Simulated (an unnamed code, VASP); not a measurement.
**Cross-check of SnCl2 (1T-SnCl2, 1 layer) between VASP and the unnamed code**

Wanted: the spread between two codes on one cell, functional and k mesh. Of the first pair: The structure shown is the start of the unnamed-code relaxation below; VASP solves that cell, so the two are compared at the walk's first step.

Method: plane waves, with VASP 6.6.1 beside it; PBE, in the unnamed code.

### 1. Starting point

The cell holds 3 atoms: 2 Cl and 1 Sn. Its edges and angles: a = 3.284 Å, b = 3.284 Å, c = 17.812 Å, α = 90.0°, β = 90.0°, γ = 120.0°. Vacuum lies along c.

Structure file:

```cif
data_structure
_symmetry_space_group_name_H-M 'P 1'
_symmetry_Int_Tables_number 1
_cell_length_a 3.2842
_cell_length_b 3.2842
_cell_length_c 17.8119
_cell_angle_alpha 90.000
_cell_angle_beta 90.000
_cell_angle_gamma 120.000
_cell_volume 166.38
loop_
_atom_site_label
_atom_site_type_symbol
_atom_site_fract_x
_atom_site_fract_y
_atom_site_fract_z
_atom_site_occupancy
Cl1 Cl 0.66667 0.33333 0.42107 1
Cl2 Cl 0.33333 0.66667 0.57893 1
Sn3 Sn 0.00000 0.00000 0.50000 1
```

### 2. The unnamed code: relaxation, PBE

The unnamed code runs on its default PAW (the set named soft_2) files.

The two programs are compared at the cell with which this relaxation starts, whose forces are those of its first step.

input.yaml reads:

```yaml
crystal:
  lattice:
    - [3.284153, 0.0, 0.0]
    - [-1.6420765, 2.8441599279, 0.0]
    - [0.0, 0.0, 17.8119316783]
  atoms:
    - { symbol: Cl, position: [0.6666666667, 0.3333333333, 0.421066066] }
    - { symbol: Sn, position: [0.0, 0.0, 0.5] }
    - { symbol: Cl, position: [0.3333333333, 0.6666666667, 0.578933934] }
kpoints:
  mp_grid: { grid: [12, 12, 1] }
hamiltonian:
  xc: pbe
scf:
  occupations: { method: fermi_dirac, width: 0.05 }
  convergence: { dr2_threshold: 1.0e-08 }
efield:
  axis: 3
  dipole_correction: true
  ramp_position: 0.97
  ramp_width: 0.04
relax:
  f_tol: 0.01
  cell: { fix: [c, alpha, beta] }
output:
  write_potential: true
  write_density: true
  volumetric_format: npy
```

Run with:

```console
dft run input.yaml --threads 2 --pin off --max-ram 4096MiB --backend cpu --events-out ev --progress --plain --runs-dir out
```

Numbers of over 12 decimals in the logs are rounded to 6 here.

Output:

```text
Warning: relax.cell: scf.convergence.dr2_threshold = 1e-8 eV is looser than the 3e-10 eV advised for a relaxation that steers and ends on the stress (1e-10 eV for each atom of the cell: 3). What an SCF threshold leaves in a stress goes as its square root, and in the free energy as the threshold itself, and one threshold admits the most on a small cell: [figures from the program's tests cut] Set scf.convergence.dr2_threshold to 3e-10 eV or tighter. The threshold is an SCF's pass mark: one that does not reach it within its budget of iterations ends unconverged, or closes short of it on a stop that the run arms, and scf.convergence.dr2_threshold's page says what that costs each kind of run
Engine: dft, aarch64-unknown-linux-gnu
Pseudopotentials: kind: paw
Pseudopotential: Cl, paw, valence charge 7, recommended cutoff 420 eV (normal), Cl.paw
Pseudopotential: Sn, paw, valence charge 14, recommended cutoff 420 eV (normal), Sn.paw
Functional definition: PBE
  parameter kappa = 0.804
  parameter beta = 0.066725
  exchange = pbe_x(kappa = kappa, mu = beta*pi^2/3)
  correlation = pbe_c(beta = beta)
Crystal: 3 atoms, lattice volume = 166.375 Å³
Basis set: ecut = 420 eV, 3311 PW (Γ), exchange–correlation on 48×48×240 points (8 copies of the dense FFT grid, shifted against one another)
Bands: 18, of which v1, the nominal top of the filled ones, is band 14 counted from 1 (13 counted from 0)
Symmetry: 6 space group operations
k-points: 19 of 144 (time reversal used)
Non-local potential: Cl, projectors of the file, l = 0: 2, l = 1: 2, l = 2: 2
Non-local potential: Sn, projectors of the file, l = 0: 2, l = 1: 2, l = 2: 2, l = 3: 2
PAW form: soft (Blöchl's): semilocal exchange-correlation on the pseudo side does not see the compensation charge
PAW one-centre angular grid: Cl, 110 points (default); XC on 64 Gauss nodes
PAW one-centre angular grid: Sn, 590 points (default); XC on 64 Gauss nodes
Initial density: superposition of atomic densities (neutral atoms: chi_scale 0, normalization atom), corrected by the library's trained network
Initial wavefunctions: pseudopotential atomic-orbital guess
Functional: x = pbe(κ = 0.804, μ = 0.219515), c = pbe(β = 0.066725)
SCF iter   1: F=—  HF=-8180.005454 eV  |F-HF|=—  |Δ(HF+E_count)|=         —  Δρ=5.42e-3  dr2=8.56e-2  ethr=1.77e-3  p=-0.000 e·Å  D=-4.74e-4 V/Å  ΔV_dip=0.01 eV  dr2_dipole=9.79e-7  V_vac-E_F(+/−)=2.48/2.47 eV  ⟨swp⟩=9.4  Hψ=2497  notcnv=0
efield: sawtooth ramp at fractional position 0.9700 (set: `efield.ramp_position`, or a place that a band, a saddle search or an elastic batch's reference lends), width 0.0400; the density the first Hamiltonian is built on has a dipole p = -0.000 e·Å; the dipole correction subtracts the counter field D = -4.74e-4 V/Å, which shifts the + side's vacuum level by +0.01 eV against the − side's; the planar-averaged density in the ramp window peaks in size at 4.0e-5 e/Å³
preconditioner: auto → none  [insulator: Δε(μ)=0.740 eV  Ē_g=17.437 eV  σ=0.050 eV  W_gap=1.00  n_scr=10 (ndim 8)  ℏωp=15.2 eV  f_vac=0.656  D(μ)=0.00/eV (n_scr^D=0)  ε∞_Penn≈1.8]
SCF iter   2: F=—  HF=-8179.992916 eV  |F-HF|=—  |Δ(HF+E_count)|=   1.25e-2  Δρ=3.61e-3  dr2=3.46e-2  ethr=3.06e-4  p=0.000 e·Å  D=2.55e-4 V/Å  ΔV_dip=-0.00 eV  dr2_dipole=6.68e-6  V_vac-E_F(+/−)=2.99/3.00 eV  ⟨swp⟩=4.3  Hψ=1005  notcnv=0
SCF iter   3: F=—  HF=-8179.985810 eV  |F-HF|=—  |Δ(HF+E_count)|=   7.11e-3  Δρ=2.02e-3  dr2=4.49e-3  ethr=1.24e-4  p=-0.001 e·Å  D=-1.06e-3 V/Å  ΔV_dip=0.02 eV  dr2_dipole=4.14e-5  V_vac-E_F(+/−)=2.76/2.74 eV  ⟨swp⟩=3.0  Hψ=548  notcnv=0
SCF iter   4: F=—  HF=-8179.986641 eV  |F-HF|=—  |Δ(HF+E_count)|=   8.31e-4  Δρ=7.90e-4  dr2=6.01e-3  ethr=1.60e-5  p=0.006 e·Å  D=6.03e-3 V/Å  ΔV_dip=-0.11 eV  dr2_dipole=1.62e-3  V_vac-E_F(+/−)=2.73/2.84 eV  ⟨swp⟩=2.4  Hψ=563  notcnv=0
SCF iter   5: F=—  HF=-8179.986532 eV  |F-HF|=—  |Δ(HF+E_count)|=   1.09e-4  Δρ=6.00e-4  dr2=4.96e-3  ethr=1.60e-5  p=-0.005 e·Å  D=-5.60e-3 V/Å  ΔV_dip=0.10 eV  dr2_dipole=1.39e-3  V_vac-E_F(+/−)=2.85/2.75 eV  ⟨swp⟩=3.2  Hψ=702  notcnv=0
SCF iter   6: F=—  HF=-8179.986061 eV  |F-HF|=—  |Δ(HF+E_count)|=   4.71e-4  Δρ=2.92e-4  dr2=1.17e-3  ethr=1.60e-5  p=-0.002 e·Å  D=-2.68e-3 V/Å  ΔV_dip=0.05 eV  dr2_dipole=3.28e-4  V_vac-E_F(+/−)=2.82/2.78 eV  ⟨swp⟩=1.2  Hψ=361  notcnv=0
SCF iter   7: F=—  HF=-8179.985934 eV  |F-HF|=—  |Δ(HF+E_count)|=   1.28e-4  Δρ=6.79e-5  dr2=5.82e-5  ethr=4.16e-6  p=-0.001 e·Å  D=-5.86e-4 V/Å  ΔV_dip=0.01 eV  dr2_dipole=1.60e-5  V_vac-E_F(+/−)=2.81/2.79 eV  ⟨swp⟩=1.7  Hψ=377  notcnv=0
[...]
SCF iter   5: F=—  HF=-8186.148552 eV  |F-HF|=—  |Δ(HF+E_count)|=   1.91e-8  Δρ=2.73e-6  dr2=6.40e-8  ethr=3.57e-11  p=0.000 e·Å  D=1.38e-5 V/Å  ΔV_dip=-0.00 eV  dr2_dipole=1.22e-8  V_vac-E_F(+/−)=5.54/5.54 eV  ⟨swp⟩=8.9  Hψ=2130  notcnv=0
SCF iter   6: F=-8186.148552 eV  HF=-8186.148552 eV  |F-HF|=3.68e-9  |Δ(HF+E_count)|=   5.77e-9  Δρ=1.09e-6  dr2=6.47e-9  ethr=3.57e-11  p=0.000 e·Å  D=6.33e-7 V/Å  ΔV_dip=-0.00 eV  dr2_dipole=9.19e-10  V_vac-E_F(+/−)=5.54/5.54 eV  ⟨swp⟩=7.0  Hψ=2104  notcnv=0
SCF 13 converged in 6 iterations: F = -8186.148552 eV  dr2 = 6.47e-9
relax step  13: F+E_penalty+E_count = -8186.14855217 eV  Δ(F+E_penalty+E_count) = -4.005e-5 eV  max|allowed force component| = 4.403e-3 eV/Å  Δτ_max = 0.0066 Å  P = +0.008 GPa  Ω = 284.826 Å³  energy of the carried Pulay correction = -1.064e-3 eV  fix = [c, alpha, beta]  reactions: c +0.010 GPa  (6 SCF iters, accepted)
iter 1 solved again at ethr=3.24e-7 eV; its pass at ethr=3.10e-3 eV (dr2=9.08e-5 eV) is discarded
SCF iter   1: F=—  HF=-8186.149605 eV  |F-HF|=—  |Δ(HF+E_count)|=         —  Δρ=4.79e-5  dr2=9.03e-7  ethr=3.24e-7  p=0.000 e·Å  D=6.33e-7 V/Å  ΔV_dip=-0.00 eV  dr2_dipole=9.09e-10  V_vac-E_F(+/−)=5.54/5.54 eV  ⟨swp⟩=3.1  Hψ=3014  notcnv=0
efield: sawtooth ramp at fractional position 0.9700 (set: `efield.ramp_position`, or a place that a band, a saddle search or an elastic batch's reference lends), width 0.0400; the density the first Hamiltonian is built on has a dipole p = 0.000 e·Å; the dipole correction subtracts the counter field D = 6.33e-7 V/Å, which shifts the + side's vacuum level by -0.00 eV against the − side's; the planar-averaged density in the ramp window peaks in size at 3.6e-7 e/Å³
preconditioner: auto → Resta (q_TF=auto, 1.853 Å⁻¹)  ε∞=1.9  [insulator: Δε(μ)=2.373 eV  Ē_g=9.966 eV  σ=0.050 eV  W_gap=1.00  n_scr=40 (ndim 8)  ℏωp=9.3 eV  f_vac=0.664  D(μ)=0.00/eV (n_scr^D=0)  ε∞_Penn≈1.9  vacuum switching on, ρ_ref=7.2e-3 e/Å³]
SCF iter   2: F=—  HF=-8186.149546 eV  |F-HF|=—  |Δ(HF+E_count)|=   5.88e-5  Δρ=2.37e-5  dr2=2.21e-7  ethr=3.22e-9  p=-0.000 e·Å  D=-8.82e-6 V/Å  ΔV_dip=0.00 eV  dr2_dipole=7.07e-10  V_vac-E_F(+/−)=5.54/5.54 eV  ⟨swp⟩=2.0  Hψ=608  notcnv=0
SCF iter   3: F=—  HF=-8186.149570 eV  |F-HF|=—  |Δ(HF+E_count)|=   2.35e-5  Δρ=5.05e-6  dr2=3.90e-8  ethr=7.88e-10  p=0.000 e·Å  D=8.41e-6 V/Å  ΔV_dip=-0.00 eV  dr2_dipole=5.94e-9  V_vac-E_F(+/−)=5.54/5.54 eV  ⟨swp⟩=2.0  Hψ=475  notcnv=0
SCF iter   4: F=—  HF=-8186.149571 eV  |F-HF|=—  |Δ(HF+E_count)|=   1.85e-6  Δρ=2.04e-6  dr2=4.03e-8  ethr=3.57e-11  p=-0.000 e·Å  D=-1.95e-5 V/Å  ΔV_dip=0.00 eV  dr2_dipole=8.28e-9  V_vac-E_F(+/−)=5.54/5.54 eV  ⟨swp⟩=12.5  Hψ=2526  notcnv=0
SCF iter   5: F=-8186.149572 eV  HF=-8186.149572 eV  |F-HF|=5.56e-10  |Δ(HF+E_count)|=   1.10e-7  Δρ=5.14e-7  dr2=1.31e-9  ethr=3.57e-11  p=-0.000 e·Å  D=-6.88e-6 V/Å  ΔV_dip=0.00 eV  dr2_dipole=2.21e-10  V_vac-E_F(+/−)=5.54/5.54 eV  ⟨swp⟩=7.8  Hψ=2187  notcnv=0
SCF 14 converged in 5 iterations: F = -8186.149572 eV  dr2 = 1.31e-9
relax step  14: F+E_penalty+E_count = -8186.14957157 eV  Δ(F+E_penalty+E_count) = -1.019e-3 eV  max|allowed force component| = 3.878e-3 eV/Å  Δτ_max = 0.0000 Å  P = +0.006 GPa  Ω = 284.826 Å³  fix = [c, alpha, beta]  reactions: c +0.006 GPa  stress off target by 6.18e-3 GPa on what of the cell is left free  SCF on the basis re-selected at this cell (its energy is not comparable with the rows above)  (5 SCF iters)
basis re-selected at this cell: Δ(F+E_penalty+E_count) = -1.019e-3 eV, ΔP = -0.002 GPa vs the last step (what re-selecting the basis moved, of the pressure what is left beyond the Pulay correction that the steps carried, after the strain that the cell walked since its last selection, with what the two solves' SCF thresholds leave and, on support functions, any second-order correction that the steps lacked; it is no m [...]
WARN: The output density's exchange-correlation potential varies sharply where the density is thin. Do not read a vacuum level from v_tot or v_xc, or from such a field of the output density. On a cell that repeats whose density bears no net charge and no dipole along the vacuum's axis use v_es (v_loc + v_h of the components); under efield.dipole_correction with no amplitude use v_es + v_field, which holds any externa [...]
SCF converged after 5 iterations
Free energy (F): -8186.149572 eV
Harris-Foulkes:  -8186.149572 eV  (|F-HF|=5.56e-10)
Internal energy: -8186.149572 eV  (E = F + TS)
E sigma→0 (E₀):  -8186.149572 eV
Fermi energy:    -2.356939 eV
Dipole field:    D = 0.000010 V/Å  (p = 0.000016 e·Å, saw-weighted, corrected)
Work function:   Φ+ = 5.5397 eV   Φ− = 5.5399 eV
Levels:          The Fermi level and band energies are counted from a zero that moves with the ramp; work functions are not
--- Per-component energies (eV) ---
  E_band       = -397.798873
  E_kinetic    = 504.398869
  E_local      = -9429.684554  (includes V_loc(G=0)·N_el)
  E_nonlocal   = 23.553657
  E_hartree    = 4591.147301
  E_xc         = -597.139364
  E_vxc        = -339.604213  (∫ρ·V_xc dr)
  E_paw        = -5448.549231  (= ΣΔE_a)
  E_vpaw       = -338.757168  (= ΣTr[D̂ρ^β])
  E_aug_tail   = 0.000182  (compensation charges beyond the density's cutoff)
  E_efield     = 0.000000  (sawtooth field / dipole correction)
  E_vefield    = -0.000049  (∫n·V_field dr)
  E_ewald      = 2170.123569
  E_smearing   = -0.000000  (= −TS)
  E_closure    = -0.000000  (closes the sum)
  Σ components = -8186.149572   (vs F -8186.149572, Δ=0.00e0)
--- Forces (eV/Å), atoms counted from 1 ---
  atom   1  Cl     0.00000000     0.00000000    -0.00387729
  atom   2  Sn     0.00000000     0.00000000     0.00012206
  atom   3  Cl    -0.00000000    -0.00000000     0.00375630
  max |Σ_I F_I| component: 1.07e-6 eV/Å
--- Stress (GPa, compression-positive) ---
        0.006179       0.000000      -0.000000
        0.000000       0.006179      -0.000000
       -0.000000      -0.000000       0.006384
  P = ⅓ Tr σ = 0.0062 GPa (0.062 kbar)
--- Band table (eV; the first three rows and the last of 19) ---
  k-point 0: bands = [... 10 lower, -5.5337, -5.5337, -5.2579, -4.3838, -1.2216, 0.4633, 0.4633, 2.6379]
  k-point 1: bands = [... 10 lower, -5.5657, -5.4669, -5.2517, -4.2587, -1.0615, 0.3768, 0.5271, 2.7498]
  k-point 2: bands = [... 10 lower, -5.7014, -5.4152, -5.2494, -4.0388, -0.7080, 0.2942, 0.6929, 3.0094]
  k-point 18: bands = [... 10 lower, -6.3953, -5.3352, -5.3351, -3.5944, 0.8611, 0.8611, 1.0058, 4.3884]
--- Relaxed structure (12 steps of the walk, 12 accepted, 2 SCFs on fresh bases) ---
  F+E_penalty+E_count = -8186.14957157 eV   max|allowed force component| = 3.878e-3 eV/Å   (the final SCF, on the basis selected at the relaxed cell)
  cell:  # Å, volume = 284.8262 Å³
    - [4.297038, 0.0, 0]
    - [-2.148519, 3.721344, 0]
    - [0, 0, 17.8119316783]
  atoms:
    - { symbol: Cl, position: [0.666667, 0.333333, 0.416574] }
    - { symbol: Sn, position: [0, 0, 0.499999] }
    - { symbol: Cl, position: [0.333333, 0.666667, 0.583426] }
```

It took 35 s on 2 threads of Arm Neoverse V2, shared host; peak memory 0.48 GiB.

The column dr2 measures how far the density is from self-consistency, as an energy; F and HF (Harris–Foulkes) agree once it is small.

(Part 1 of 2 ends here.)

[Lines on the potential files, build, host, timing and source positions are cut from VASP's logs without a mark.]

[Logs are printed without paths, hosts, clocks, repeated set-up lines and the standing remarks that a program may print on its own settings, such as how far it seeks lower states.]

[Hosts, paths, dates, database ids (printed as entryN), source tags and the programs' standing remarks are cut or masked in the printed files.]

[VASP runs that did not converge can be left out without a line of their own.]
